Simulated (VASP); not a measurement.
Consider the following.

```yaml
crystal:
  lattice:
    - [0.00000, 3.20468, 3.20468]
    - [3.20468, 0.00000, 3.20468]
    - [3.20468, 3.20468, 0.00000]
  atoms:
    - { symbol: Mg, position: [0.25000, 0.25000, 0.25000] }
    - { symbol: Mg, position: [0.75000, 0.75000, 0.75000] }
    - { symbol: Ge, position: [0.00000, 0.00000, 0.00000] }
```

These are PBE GGA with D4 dispersion, VASP's PBE PAW potentials (set 64) (plane waves; VASP) values and carry that method's errors. Numerical set-up: 520 eV cut-off, 6×6×6 Γ-centred mesh, Gaussian smearing of 0.050 eV, potentials Mg Ge_d.

Q: Give the stress tensor in GPa (positive for a compressed cell).

A: 
```
-1.50   0.00   0.00
 0.00  -1.50   0.00
 0.00   0.00  -1.50
```
The pressure is its mean diagonal, -1.50 GPa.

The compound is Mg2Ge in the antifluorite structure. This cell is one point of a volume scan, at 1.03 of the reference volume.
